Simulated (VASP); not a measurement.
These are PBE GGA, VASP's PBE PAW potentials (set 64) (plane waves; VASP) values and carry that method's errors.

Input for VASP

KPOINTS:
```
k-points along high-symmetry lines
15
Line-mode
Reciprocal
  0.000000   0.000000   0.000000 ! GAMMA
  0.000000   0.500000   0.000000 ! X

  0.000000   0.500000   0.000000 ! X
  0.500000   0.500000   0.000000 ! M

  0.500000   0.500000   0.000000 ! M
  0.000000   0.000000   0.000000 ! GAMMA

  0.000000   0.000000   0.000000 ! GAMMA
  0.500000   0.500000   0.500000 ! R

  0.500000   0.500000   0.500000 ! R
  0.000000   0.500000   0.000000 ! X

  0.500000   0.500000   0.500000 ! R
  0.500000   0.500000   0.000000 ! M
```

### INCAR
```
SYSTEM = Pt3Ti
PREC = Accurate; ENCUT = 520; LREAL = .False.
LASPH = .True.; ICHARG = 11
EDIFF = 1E-7; NELM = 100; ALGO = Normal
LMAXMIX = 6
ISMEAR = 0; SIGMA = 0.05
GGA = PE
LWAVE = .False.; LCHARG = .False.; LORBIT = 11
```

**POSCAR**
```
Pt3Ti
1
    3.9462721377     0.0000000000     0.0000000000
    0.0000000000     3.9462721377     0.0000000000
    0.0000000000     0.0000000000     3.9462721377
Ti Pt
1 3
Direct
  0.0000000000   0.0000000000   0.0000000000
  0.0000000000   0.5000000000   0.5000000000
  0.5000000000   0.0000000000   0.5000000000
  0.5000000000   0.5000000000   0.0000000000
```

POTCAR, in this order: Ti_sv Pt (PBE.64 set). Program: vasp_std. Read from the step before: CHGCAR.

The resulting files:

### OSZICAR
```
       N       E                     dE             d eps       ncg     rms          rms(c)
DAV:   1     0.374698817267E+03    0.37470E+03   -0.21745E+04  4500   0.183E+03
DAV:   2     0.523415216957E+01   -0.36946E+03   -0.36208E+03  4883   0.449E+02
DAV:   3    -0.260968171875E+02   -0.31331E+02   -0.30019E+02  7187   0.107E+02
DAV:   4    -0.272237900056E+02   -0.11270E+01   -0.10928E+01  5408   0.201E+01
DAV:   5    -0.272658443095E+02   -0.42054E-01   -0.41924E-01  6518   0.375E+00
DAV:   6    -0.272669032506E+02   -0.10589E-02   -0.10583E-02  5804   0.475E-01
DAV:   7    -0.272669304186E+02   -0.27168E-04   -0.27158E-04  6677   0.661E-02
DAV:   8    -0.272669312916E+02   -0.87302E-06   -0.87403E-06  5627   0.758E-03
DAV:   9    -0.272669313185E+02   -0.26829E-07   -0.26076E-07  4222   0.108E-03
   1 F= -.27266931E+02 E0= -.27261858E+02  d E =-.101466E-01
```

File OUTCAR:
```
 val. band max:       11.1972961217   @ k =   0.0357   0.0357   0.0000

 cond. band min:      11.2086139036   @ k =   0.1071   0.5000   0.0000



 k-point     1 :       0.0000    0.0000    0.0000
  band No.  band energies     occupation
      1     -47.0519      2.00000
      2     -23.2579      2.00000
      3     -23.2579      2.00000
      4     -23.2579      2.00000
      5       1.3429      2.00000
      6       4.1674      2.00000
      7       4.4978      2.00000
      8       4.4978      2.00000
      9       4.8068      2.00000
     10       4.8068      2.00000
     11       4.8068      2.00000
     12       7.7546      2.00000
     13       7.7546      2.00000
     14       7.7546      2.00000
     15       9.5849      2.00000
     16       9.5849      2.00000
     17      10.6662      2.00000
     18      11.2157      0.75768
     19      11.2157      0.75768
     20      11.2157      0.75768
     21      12.5031      0.00000
     22      12.5031      0.00000
     23      12.8051      0.00000
     24      12.8051      0.00000
     25      12.8059      0.00000

 k-point     2 :       0.0000    0.0357    0.0000
  band No.  band energies     occupation
      1     -47.0519      2.00000
      2     -23.2583      2.00000
      3     -23.2580      2.00000
      4     -23.2580      2.00000
      5       1.3594      2.00000
      6       4.1777      2.00000
      7       4.5036      2.00000
      8       4.5114      2.00000
      9       4.8128      2.00000
     10       4.8166      2.00000
     11       4.8166      2.00000
     12       7.7446      2.00000
     13       7.7595      2.00000
     14       7.7595      2.00000
     15       9.5710      2.00000
     16       9.5871      2.00000
     17      10.6517      2.00000
     18      11.1313      1.96233
     19      11.1313      1.96232
     20      11.2157      0.75741
     21      12.4455      0.00000
     22      12.4953      0.00000
     23      12.7002      0.00000
     24      12.7002      0.00000
...
```

The density is held fixed in this step, so its total energy and stress have no physical meaning. Unless said otherwise, spin-orbit coupling is left out, though it shifts the bands of the heavy elements here.

The compound is Pt3Ti in the L1_2 structure. It was relaxed first. It is a metal: the "val. band max" and "cond. band min" lines only give the levels nearest the Fermi level at the k-points sampled, and their difference is no band gap. The Fermi level and occupations here are set from the k-points along the lines alone, so the metal's true Fermi level has to come from a run on a uniform mesh.
